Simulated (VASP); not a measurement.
Energy against volume of TiS$_{2}$ (1T layered). These are optB88-vdW, VASP's PBE PAW potentials (set 64) (plane waves; VASP 6.6.1) values and carry that method's errors. Run with 520 eV cut-off, 10×10×6 Γ-centred mesh, first-order Methfessel-Paxton smearing of 0.10 eV, potentials Ti_sv S.

Shape and ions are relaxed at each volume.

```csv
V (Å³/atom),E (eV/atom)
18.586,-4.70045
19.161,-4.70347
19.735,-4.70285
20.310,-4.69942
```

Problem. Fit these four points and predict the energy of the run at 18.011 Å³/atom.

Solution. A cubic in V^(−2/3), the third-order Birch-Murnaghan form, passes through the four points with V0 = 19.33 Å³/atom and B0 = 31 GPa, and gives -4.6928 eV/atom there. The run gave -4.6927 eV/atom, +0.0 meV/atom from the fit; all five points give B0 = 31 GPa.

The compound is TiS2 in the 1T layered structure. It was relaxed first.
